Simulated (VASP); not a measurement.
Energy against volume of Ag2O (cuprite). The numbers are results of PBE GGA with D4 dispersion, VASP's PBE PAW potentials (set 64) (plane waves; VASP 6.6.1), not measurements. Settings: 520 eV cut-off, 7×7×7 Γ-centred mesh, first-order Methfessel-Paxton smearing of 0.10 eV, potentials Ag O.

```tsv
V (Å³/atom)	E (eV/atom)
17.267	-3.90519
17.801	-3.91009
18.335	-3.90701
18.869	-3.89733
```

Task: Fit these four points and predict the energy of the run at 16.733 Å³/atom.

Result: A cubic in V^(−2/3), the third-order Birch-Murnaghan form, passes through the four points with V0 = 17.85 Å³/atom and B0 = 79 GPa, and gives -3.8906 eV/atom there. The run gave -3.8907 eV/atom, -0.1 meV/atom from the fit; all five points give B0 = 78 GPa.

The compound is Ag2O in the cuprite structure. It was relaxed first.
